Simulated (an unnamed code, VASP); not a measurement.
## Zr2CO2 (Zr2CO2 MXene, 4 layers): VASP beside the unnamed code

Aim: how closely do two programs agree when they are given the same cell, functional and k mesh? The structure shown is the start of the unnamed-code relaxation below; VASP solves that cell, so the two are compared at the walk's first step.

Main program and level: unnamed code; plane waves, with VASP 6.6.1 beside it; PBE with D4.

## (1) Set-up

The cell holds 80 atoms: 16 C, 32 Zr and 32 O. Cell: a = 6.752 Å, b = 6.752 Å, c = 40.780 Å, α = 90.0°, β = 90.0°, γ = 120.0°. It derives from Zr2CO2 (Zr2CO2 MXene). As first built, before any earlier steps moved the atoms or strained the cell (in the runner's words): 4 layers of Zr2CO2 MXene (a = 3.31 A), 2 x 2 cells, biaxial strain +2 %, every second layer slid by 0.833 of a1 + 2 a2; facing atoms 2.84, 2.72, 2.82 A apart;. Vacuum lies along c.

## (2) the unnamed code: relaxation, PBE with D4

The unnamed code runs on its default PAW (the set named soft_2) files.

The two programs are compared at the cell with which this relaxation starts, whose forces are those of its first step.

File input.yaml:

```yaml
crystal:
  lattice:
    - [6.7524, 0.0, 0.0]
    - [-3.3762, 5.84775, 0.0]
    - [0.0, 0.0, 40.78]
  atoms:
    - { symbol: C, position: [0.00404, 0.00017, 0.22835] }
    - { symbol: Zr, position: [0.16704, 0.33497, 0.26193] }
    - { symbol: Zr, position: [0.33202, 0.1635, 0.19448] }
    - { symbol: O, position: [0.33551, 0.16654, 0.28419] }
    - { symbol: O, position: [0.16881, 0.33586, 0.17151] }
    - { symbol: C, position: [0.00351, 0.50165, 0.2282] }
    - { symbol: Zr, position: [0.16715, 0.83519, 0.26144] }
    - { symbol: Zr, position: [0.33121, 0.66489, 0.19415] }
    - { symbol: O, position: [0.33593, 0.66698, 0.28433] }
    - { symbol: O, position: [0.16337, 0.83428, 0.17136] }
    - { symbol: C, position: [0.49751, 0.99558, 0.2283] }
    - { symbol: Zr, position: [0.6677, 0.33459, 0.26154] }
    - { symbol: Zr, position: [0.83174, 0.16714, 0.19407] }
    - { symbol: O, position: [0.83438, 0.1682, 0.28441] }
    - { symbol: O, position: [0.66602, 0.33446, 0.17153] }
    - { symbol: C, position: [0.49717, 0.49893, 0.22794] }
    - { symbol: Zr, position: [0.66697, 0.83423, 0.26152] }
    - { symbol: Zr, position: [0.83586, 0.66864, 0.19466] }
    - { symbol: O, position: [0.83563, 0.66683, 0.28463] }
    - { symbol: O, position: [0.66606, 0.83417, 0.17211] }
    - { symbol: C, position: [0.41599, 0.83439, 0.41044] }
    - { symbol: Zr, position: [0.58322, 0.16542, 0.44427] }
    - { symbol: Zr, position: [0.75499, 0.00208, 0.37657] }
    - { symbol: O, position: [0.74777, 0.99861, 0.46665] }
    - { symbol: O, position: [0.58488, 0.16765, 0.35418] }
    - { symbol: C, position: [0.41912, 0.33649, 0.41034] }
    - { symbol: Zr, position: [0.58487, 0.66828, 0.44432] }
    - { symbol: Zr, position: [0.74906, 0.50003, 0.37668] }
    - { symbol: O, position: [0.75046, 0.5016, 0.4668] }
    - { symbol: O, position: [0.5821, 0.66482, 0.35355] }
    - { symbol: C, position: [0.91777, 0.83457, 0.41046] }
    - { symbol: Zr, position: [0.08189, 0.1645, 0.44395] }
    - { symbol: Zr, position: [0.25231, 0.99905, 0.37638] }
    - { symbol: O, position: [0.2514, 0.00298, 0.46664] }
    - { symbol: O, position: [0.0819, 0.16599, 0.35389] }
    - { symbol: C, position: [0.91632, 0.33347, 0.4104] }
    - { symbol: Zr, position: [0.08351, 0.66744, 0.44408] }
    - { symbol: Zr, position: [0.24968, 0.50104, 0.37694] }
    - { symbol: O, position: [0.25213, 0.50164, 0.46707] }
    - { symbol: O, position: [0.08154, 0.66179, 0.35393] }
    - { symbol: C, position: [0.99981, 0.00213, 0.59003] }
    - { symbol: Zr, position: [0.16633, 0.33536, 0.62304] }
    - { symbol: Zr, position: [0.33231, 0.16612, 0.55683] }
    - { symbol: O, position: [0.3352, 0.16705, 0.64627] }
    - { symbol: O, position: [0.16737, 0.33307, 0.53344] }
    - { symbol: C, position: [0.99978, 0.5004, 0.58992] }
    - { symbol: Zr, position: [0.16479, 0.8338, 0.62335] }
    - { symbol: Zr, position: [0.33586, 0.66663, 0.55621] }
    - { symbol: O, position: [0.33681, 0.66889, 0.64645] }
    - { symbol: O, position: [0.16558, 0.83403, 0.53344] }
    - { symbol: C, position: [0.50258, 0.00105, 0.58997] }
    - { symbol: Zr, position: [0.66503, 0.33369, 0.62305] }
    - { symbol: Zr, position: [0.83208, 0.16468, 0.5566] }
    - { symbol: O, position: [0.83558, 0.16935, 0.64616] }
    - { symbol: O, position: [0.66712, 0.33436, 0.53345] }
    - { symbol: C, position: [0.50152, 0.50295, 0.5899] }
    - { symbol: Zr, position: [0.66344, 0.82998, 0.62355] }
    - { symbol: Zr, position: [0.83071, 0.66557, 0.5564] }
    - { symbol: O, position: [0.83484, 0.66636, 0.64631] }
    - { symbol: O, position: [0.66822, 0.83158, 0.53343] }
    - { symbol: C, position: [0.41745, 0.83622, 0.77226] }
    - { symbol: Zr, position: [0.58213, 0.16539, 0.80531] }
    - { symbol: Zr, position: [0.75275, 0.00396, 0.73857] }
    - { symbol: O, position: [0.75024, 0.99855, 0.82844] }
    - { symbol: O, position: [0.58166, 0.16736, 0.71563] }
    - { symbol: C, position: [0.41723, 0.33144, 0.77171] }
    - { symbol: Zr, position: [0.58325, 0.6654, 0.80581] }
    - { symbol: Zr, position: [0.75025, 0.50085, 0.73901] }
    - { symbol: O, position: [0.75347, 0.5016, 0.82777] }
    - { symbol: O, position: [0.58245, 0.6634, 0.71549] }
    - { symbol: C, position: [0.91784, 0.83524, 0.77208] }
    - { symbol: Zr, position: [0.08275, 0.16953, 0.80525] }
    - { symbol: Zr, position: [0.24857, 0.9995, 0.73818] }
    - { symbol: O, position: [0.24886, 0.99935, 0.82803] }
    - { symbol: O, position: [0.0821, 0.1649, 0.71491] }
    - { symbol: C, position: [0.91912, 0.333, 0.77168] }
    - { symbol: Zr, position: [0.08448, 0.66768, 0.80599] }
    - { symbol: Zr, position: [0.253, 0.50259, 0.73823] }
    - { symbol: O, position: [0.25314, 0.50277, 0.82837] }
    - { symbol: O, position: [0.08331, 0.66641, 0.71548] }
kpoints:
  mp_grid: { grid: [2, 2, 1] }
hamiltonian:
  xc: pbe
  dispersion: d4
scf:
  occupations: { method: fermi_dirac, width: 0.05 }
output:
  forces: true
relax:
  f_tol: 0.05
  max_steps: 94
```

The run is started by

```console
$ dft run input.yaml --threads 8 --pin off --max-ram 15872MiB --backend cpu --events-out ev --progress --plain --runs-dir out
```

Numbers of over 12 decimals in the logs are rounded to 6 here.

Log:

```text
Engine: dft, aarch64-unknown-linux-gnu
Pseudopotentials: kind: paw
Pseudopotential: C, paw, valence charge 4, recommended cutoff 420 eV (normal), C.paw
Pseudopotential: Zr, paw, valence charge 12, recommended cutoff 420 eV (normal), Zr.paw
Pseudopotential: O, paw, valence charge 6, recommended cutoff 420 eV (normal), O.paw
Functional definition: PBE
  parameter kappa = 0.804
  parameter beta = 0.066725
  exchange = pbe_x(kappa = kappa, mu = beta*pi^2/3)
  correlation = pbe_c(beta = beta)
Crystal: 80 atoms, lattice volume = 1610.253 Å³
Basis set: ecut = 420 eV, 31517 PW (Γ), exchange–correlation on 96×96×576 points (8 copies of the dense FFT grid, shifted against one another)
Bands: 400, of which v1, the nominal top of the filled ones, is band 320 counted from 1 (319 counted from 0)
Symmetry: 1 space group operations
Space group: P1 (ITA 1), of the structure as read, at distance tolerance 1.2e-4 Å
k-points: 4
Non-local potential: C, projectors of the file, l = 0: 2, l = 1: 2, l = 2: 1
Non-local potential: Zr, projectors of the file, l = 0: 3, l = 1: 2, l = 2: 2, l = 3: 2
Non-local potential: O, projectors of the file, l = 0: 2, l = 1: 2, l = 2: 1
PAW form: soft (Blöchl's): semilocal exchange-correlation on the pseudo side does not see the compensation charge
PAW one-centre angular grid: C, 110 points (default); XC on 64 Gauss nodes
PAW one-centre angular grid: Zr, 590 points (default); XC on 64 Gauss nodes
PAW one-centre angular grid: O, 110 points (default); XC on 64 Gauss nodes
Initial density: superposition of atomic densities (neutral atoms: chi_scale 0, normalization atom), corrected by the library's trained network
Initial wavefunctions: pseudopotential atomic-orbital guess
Functional: x = pbe(κ = 0.804, μ = 0.219515), c = pbe(β = 0.066725)
SCF iter   1: F=—  HF=-156165.290795 eV  |F-HF|=—  |Δ(HF+E_count)|=         —  Δρ=5.52e-3  dr2=7.88e-1  ethr=1.77e-3  ⟨swp⟩=5.2  Hψ=6059  notcnv=0  defer=138
preconditioner: auto → Resta (q_TF=auto, 2.339 Å⁻¹)  ε∞=4.9  [insulator: Δε(μ)=1.041 eV  Ē_g=9.199 eV  σ=0.050 eV  W_gap=1.00  n_scr=384 (ndim 8)  ℏωp=18.1 eV  f_vac=0.318  D(μ)=0.00/eV (n_scr^D=0)  ε∞_Penn≈4.9  vacuum switching on, ρ_ref=6.1e-3 e/Å³]
SCF iter   2: F=—  HF=-156165.168063 eV  |F-HF|=—  |Δ(HF+E_count)|=   1.23e-1  Δρ=2.15e-3  dr2=6.59e-2  ethr=1.23e-4  ⟨swp⟩=2.0  Hψ=2552  notcnv=0  defer=241
SCF iter   3: F=—  HF=-156165.161783 eV  |F-HF|=—  |Δ(HF+E_count)|=   6.28e-3  Δρ=1.12e-3  dr2=2.34e-2  ethr=1.03e-5  ⟨swp⟩=2.0  Hψ=1992  notcnv=0  defer=241
SCF iter   4: F=—  HF=-156165.163831 eV  |F-HF|=—  |Δ(HF+E_count)|=   2.05e-3  Δρ=8.69e-4  dr2=2.03e-2  ethr=3.65e-6  ⟨swp⟩=2.0  Hψ=2123  notcnv=0  defer=241
SCF iter   5: F=—  HF=-156165.161394 eV  |F-HF|=—  |Δ(HF+E_count)|=   2.44e-3  Δρ=1.77e-4  dr2=5.24e-4  ethr=3.17e-6  ⟨swp⟩=2.2  Hψ=2121  notcnv=0  defer=241
SCF iter   6: F=—  HF=-156165.161518 eV  |F-HF|=—  |Δ(HF+E_count)|=   1.25e-4  Δρ=1.57e-4  dr2=5.30e-4  ethr=8.19e-8  ⟨swp⟩=3.0  Hψ=2768  notcnv=0  defer=246
SCF iter   7: F=-156165.161423 eV  HF=-156165.161461 eV  |F-HF|=3.76e-5  |Δ(HF+E_count)|=   5.76e-5  Δρ=4.78e-5  dr2=5.49e-5  ethr=9.77e-9  ⟨swp⟩=3.0  Hψ=5101  notcnv=0
SCF 1 converged in 7 iterations: F = -156165.161423 eV  dr2 = 5.49e-5
  greatest PAW one-centre occupation: 0.995 electrons in one spin orbital (limit 2), on the Zr atom at site 76 (counted from 0), in its partial waves of l = 0
relax step   1: F+E_penalty+E_count = -156165.16142295 eV  Δ(F+E_penalty+E_count) = +0.000e0 eV  max|allowed force component| = 1.247e0 eV/Å  Δτ_max = 0.0000 Å  (7 SCF iters, dr2 threshold 6.25e-5 eV, accepted)
Initial density: handed on by an earlier stage of this run
Initial wavefunctions: those handed on with the density
iter 1 solved again at ethr=5.30e-4 eV; its pass at ethr=3.10e-3 eV (dr2=3.39e0 eV) is discarded
SCF iter   1: F=—  HF=-156166.727114 eV  |F-HF|=—  |Δ(HF+E_count)|=         —  Δρ=1.28e-2  dr2=3.41e0  ethr=5.30e-4  ⟨swp⟩=1.8  Hψ=5868  notcnv=0  defer=172
preconditioner: auto → Resta (q_TF=auto, 2.339 Å⁻¹)  ε∞=4.8  [insulator: Δε(μ)=0.900 eV  Ē_g=9.342 eV  σ=0.050 eV  W_gap=1.00  n_scr=384 (ndim 8)  ℏωp=18.1 eV  f_vac=0.319  D(μ)=0.01/eV (n_scr^D=0)  ε∞_Penn≈4.8  vacuum switching on, ρ_ref=6.3e-3 e/Å³]
SCF iter   2: F=—  HF=-156165.931435 eV  |F-HF|=—  |Δ(HF+E_count)|=   7.96e-1  Δρ=6.70e-3  dr2=9.78e-1  ethr=5.30e-4  ⟨swp⟩=3.0  Hψ=2566  notcnv=0  defer=174
SCF iter   3: F=—  HF=-156165.750939 eV  |F-HF|=—  |Δ(HF+E_count)|=   1.80e-1  Δρ=4.73e-3  dr2=4.06e-1  ethr=1.53e-4  ⟨swp⟩=3.8  Hψ=3266  notcnv=0  defer=193
SCF iter   4: F=—  HF=-156165.681514 eV  |F-HF|=—  |Δ(HF+E_count)|=   6.94e-2  Δρ=1.01e-3  dr2=1.51e-2  ethr=6.34e-5  ⟨swp⟩=2.2  Hψ=2506  notcnv=0  defer=199
SCF iter   5: F=—  HF=-156165.683714 eV  |F-HF|=—  |Δ(HF+E_count)|=   2.20e-3  Δρ=4.77e-4  dr2=4.24e-3  ethr=2.36e-6  ⟨swp⟩=3.0  Hψ=2446  notcnv=0  defer=199
[...]
atom  43  Zr     0.00146360     0.00043200    -0.00424635
  atom  44  O     -0.00014465    -0.00254832     0.00233772
  atom  45  O     -0.00001930     0.00252802    -0.00004663
  atom  46  C     -0.00218057    -0.00006147     0.00463236
  atom  47  Zr     0.00209595     0.00085832    -0.00820542
  atom  48  Zr     0.00045635     0.00081765    -0.00451341
  atom  49  O     -0.00130028    -0.00175771     0.00279188
  atom  50  O     -0.00056798     0.00282197     0.00181706
[...]
atom  53  Zr     0.00125899     0.00117612    -0.00314343
  atom  54  O     -0.00099898    -0.00166828     0.00270281
  atom  55  O     -0.00089875     0.00272025     0.00030448
  atom  56  C     -0.00086432    -0.00108387     0.00464671
  atom  57  Zr     0.00049411     0.00223149    -0.00768991
  atom  58  Zr     0.00207292     0.00070852    -0.00428744
  atom  59  O      0.00001953    -0.00240685     0.00121571
  atom  60  O     -0.00037220     0.00206171     0.00057671
  atom  61  C     -0.00041191     0.00034635    -0.00249380
  atom  62  Zr     0.00044940    -0.00220813    -0.00291246
  atom  63  Zr    -0.00051005    -0.00165251    -0.01026271
  atom  64  O     -0.00062570     0.00035003    -0.00458599
  atom  65  O      0.00044278     0.00192519    -0.00039758
  atom  66  C     -0.00158805     0.00174664    -0.00288260
[...]
atom  73  Zr     0.00143924    -0.00246764    -0.00935896
  atom  74  O     -0.00013398     0.00050330    -0.00446547
  atom  75  O     -0.00055511     0.00288216     0.00065048
  atom  76  C      0.00030152     0.00102332    -0.00314227
  atom  77  Zr     0.00051539    -0.00032017    -0.00289730
  atom  78  Zr    -0.00023537     0.00059994    -0.01111848
  atom  79  O     -0.00031517     0.00044138    -0.00570759
  atom  80  O      0.00063651     0.00142161     0.00009641
  max |Σ_I F_I| component: 1.59e-4 eV/Å
--- Relaxed structure (16 steps of the walk, 15 accepted, 0 SCFs on fresh bases) ---
  F+E_penalty+E_count = -156170.36762181 eV   max|allowed force component| = 1.224e-2 eV/Å
  atoms:
    - { symbol: C, position: [-0.041193, -0.082793, 0.279082] }
    - { symbol: Zr, position: [0.125426, 0.250490, 0.312928] }
    - { symbol: Zr, position: [0.292069, 0.083822, 0.245198] }
    - { symbol: O, position: [0.292114, 0.083845, 0.333103] }
    - { symbol: O, position: [0.125470, 0.250530, 0.223737] }
    - { symbol: C, position: [-0.041182, 0.417195, 0.279083] }
    - { symbol: Zr, position: [0.125425, 0.750505, 0.312924] }
    - { symbol: Zr, position: [0.292063, 0.583826, 0.245197] }
    - { symbol: O, position: [0.292128, 0.583858, 0.333102] }
    - { symbol: O, position: [0.125459, 0.750532, 0.223734] }
    - { symbol: C, position: [0.458829, 0.917212, 0.279082] }
    - { symbol: Zr, position: [0.625430, 0.250502, 0.312926] }
    - { symbol: Zr, position: [0.792066, 0.083836, 0.245201] }
    - { symbol: O, position: [0.792134, 0.083843, 0.333107] }
    - { symbol: O, position: [0.625440, 0.250529, 0.223734] }
    - { symbol: C, position: [0.458810, 0.417213, 0.279084] }
    - { symbol: Zr, position: [0.625432, 0.750495, 0.312923] }
    - { symbol: Zr, position: [0.792075, 0.583842, 0.245199] }
    - { symbol: O, position: [0.792144, 0.583873, 0.333106] }
    - { symbol: O, position: [0.625446, 0.750515, 0.223734] }
    - { symbol: C, position: [0.458749, 0.917089, 0.426380] }
    - { symbol: Zr, position: [0.625444, 0.250423, 0.460269] }
    - { symbol: Zr, position: [0.792131, 0.083794, 0.392474] }
    - { symbol: O, position: [0.792090, 1.083744, 0.480443] }
    - { symbol: O, position: [0.625425, 0.250448, 0.372318] }
    - { symbol: C, position: [0.458739, 0.417065, 0.426382] }
    - { symbol: Zr, position: [0.625447, 0.750429, 0.460272] }
    - { symbol: Zr, position: [0.792133, 0.583813, 0.392475] }
    - { symbol: O, position: [0.792090, 0.583747, 0.480441] }
    - { symbol: O, position: [0.625427, 0.750423, 0.372318] }
    - { symbol: C, position: [0.958745, 0.917087, 0.426380] }
    - { symbol: Zr, position: [0.125445, 0.250421, 0.460269] }
    - { symbol: Zr, position: [0.292114, 1.083802, 0.392480] }
    - { symbol: O, position: [0.292092, 0.083738, 0.480443] }
    - { symbol: O, position: [0.125440, 0.250446, 0.372315] }
    - { symbol: C, position: [0.958749, 0.417086, 0.426382] }
    - { symbol: Zr, position: [0.125433, 0.750411, 0.460272] }
    - { symbol: Zr, position: [0.292123, 0.583809, 0.392478] }
    - { symbol: O, position: [0.292097, 0.583751, 0.480442] }
    - { symbol: O, position: [0.125431, 0.750445, 0.372319] }
    - { symbol: C, position: [0.958739, -0.083056, 0.573718] }
    - { symbol: Zr, position: [0.125284, 0.250177, 0.607622] }
    - { symbol: Zr, position: [0.291960, 0.083556, 0.539827] }
    - { symbol: O, position: [0.292021, 0.083580, 0.627783] }
    - { symbol: O, position: [0.125351, 0.250259, 0.519660] }
    - { symbol: C, position: [0.958739, 0.416937, 0.573718] }
    - { symbol: Zr, position: [0.125279, 0.750185, 0.607623] }
    - { symbol: Zr, position: [0.291967, 0.583559, 0.539830] }
    - { symbol: O, position: [0.292024, 0.583563, 0.627781] }
    - { symbol: O, position: [0.125348, 0.750247, 0.519655] }
    - { symbol: C, position: [0.458740, -0.083054, 0.573719] }
    - { symbol: Zr, position: [0.625277, 0.250181, 0.607622] }
    - { symbol: Zr, position: [0.791963, 0.083561, 0.539825] }
    - { symbol: O, position: [0.792021, 0.083570, 0.627780] }
    - { symbol: O, position: [0.625357, 0.250258, 0.519659] }
    - { symbol: C, position: [0.458735, 0.416945, 0.573717] }
    - { symbol: Zr, position: [0.625287, 0.750182, 0.607622] }
    - { symbol: Zr, position: [0.791959, 0.583559, 0.539829] }
    - { symbol: O, position: [0.792011, 0.583567, 0.627785] }
    - { symbol: O, position: [0.625356, 0.750262, 0.519658] }
    - { symbol: C, position: [0.458666, 0.916800, 0.721030] }
    - { symbol: Zr, position: [0.625342, 0.250265, 0.754912] }
    - { symbol: Zr, position: [0.791994, 0.083553, 0.687184] }
    - { symbol: O, position: [0.792005, 1.083512, 0.776375] }
    - { symbol: O, position: [0.625315, 0.250161, 0.667007] }
    - { symbol: C, position: [0.458671, 0.416806, 0.721030] }
    - { symbol: Zr, position: [0.625304, 0.750234, 0.754910] }
    - { symbol: Zr, position: [0.791982, 0.583551, 0.687183] }
    - { symbol: O, position: [0.792003, 0.583511, 0.776377] }
    - { symbol: O, position: [0.625328, 0.750173, 0.667003] }
    - { symbol: C, position: [0.958674, 0.916805, 0.721031] }
    - { symbol: Zr, position: [0.125328, 0.250256, 0.754911] }
    - { symbol: Zr, position: [0.291984, 1.083563, 0.687181] }
    - { symbol: O, position: [0.292000, 1.083516, 0.776374] }
    - { symbol: O, position: [0.125316, 0.250157, 0.667004] }
    - { symbol: C, position: [0.958657, 0.416807, 0.721031] }
    - { symbol: Zr, position: [0.125326, 0.750255, 0.754910] }
    - { symbol: Zr, position: [0.291990, 0.583548, 0.687184] }
    - { symbol: O, position: [0.291997, 0.583505, 0.776379] }
    - { symbol: O, position: [0.125321, 0.750174, 0.667005] }
```

Run time: 9.3 min. Hardware: 8 threads of Arm Neoverse V2, shared host; peak memory 11 GiB.

(Part 1 of 2 ends here.)

[Lines on the potential files, build, host, timing and source positions are cut from VASP's logs without a mark.]

[Logs are printed without paths, hosts, clocks, repeated set-up lines and the standing remarks that a program may print on its own settings, such as how far it seeks lower states.]

[Hosts, paths, dates, database ids (printed as entryN), source tags and the programs' standing remarks are cut or masked in the printed files.]

[VASP runs that did not converge can be left out without a line of their own.]
